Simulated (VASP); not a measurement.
All values below come from PBEsol GGA, VASP's PBE PAW potentials (set 64) (plane waves; VASP).

The input files of a VASP run:

File POSCAR:
```
TlCl
1
    3.7676659106    -0.0000000000    -0.0000000000
    0.0000000000     3.7676659106    -0.0000000000
    0.0000000000     0.0000000000     3.7676659106
Tl Cl
1 1
Direct
  0.0000000000   0.0000000000   0.0000000000
  0.5000000000   0.5000000000   0.5000000000
```

**INCAR**
```
LASPH = .TRUE.   ! aspherical one-centre terms
EDIFFG = -0.01
LWAVE = .FALSE.
PREC = Accurate
IBRION = 2   ! conjugate gradients
GGA = PS   ! PBEsol
ENCUT = 400   ! plane-wave cut-off (eV)
ISMEAR = 0   ! Gaussian
NELM = 100
LCHARG = .FALSE.
EDIFF = 1E-6
SIGMA = 0.05
LMAXMIX = 4   ! l cut-off of mixed one-centre charges
ALGO = Normal
ISIF = 3   ! ions, shape and volume
LREAL = .FALSE.   ! projection in real space or not
SYSTEM = TlCl
NSW = 60   ! most ionic steps
```

KPOINTS:
```
Automatic mesh
0
Gamma
6 6 6
0 0 0
```

POTCAR, in this order: Tl_d Cl (PBE.64 set). Program: vasp_std.

Unless said otherwise, spin-orbit coupling is left out, though it shifts the bands of the heavy elements here.

Question: What does the run give for the energy per atom (σ→0), band gap (on the k-mesh)?

Answer: 
```yaml
energy per atom (σ→0): -3.235 eV/atom
band gap (on the k-mesh): 1.80 eV
```

### OSZICAR
```
...
DAV:   6    -0.649161605704E+01    0.28034E+00   -0.57802E-01   638   0.480E+00    0.218E+00
DAV:   7    -0.647172906916E+01    0.19887E-01   -0.10272E-01   584   0.182E+00    0.124E+00
DAV:   8    -0.646970427229E+01    0.20248E-02   -0.14827E-02   608   0.989E-01    0.197E-01
DAV:   9    -0.646947159251E+01    0.23268E-03   -0.12883E-03   640   0.230E-01    0.774E-02
DAV:  10    -0.646955627023E+01   -0.84678E-04   -0.20110E-04   572   0.899E-02    0.236E-02
DAV:  11    -0.646955314789E+01    0.31223E-05   -0.98906E-06   650   0.244E-02    0.109E-02
DAV:  12    -0.646955309038E+01    0.57509E-07   -0.20152E-06   514   0.112E-02
   1 F= -.64695531E+01 E0= -.64695531E+01  d E =-.646955E+01
```

The compound is TlCl in the CsCl type structure. It was relaxed first, which changed the volume by -6 %. The start is the result of an earlier pass.
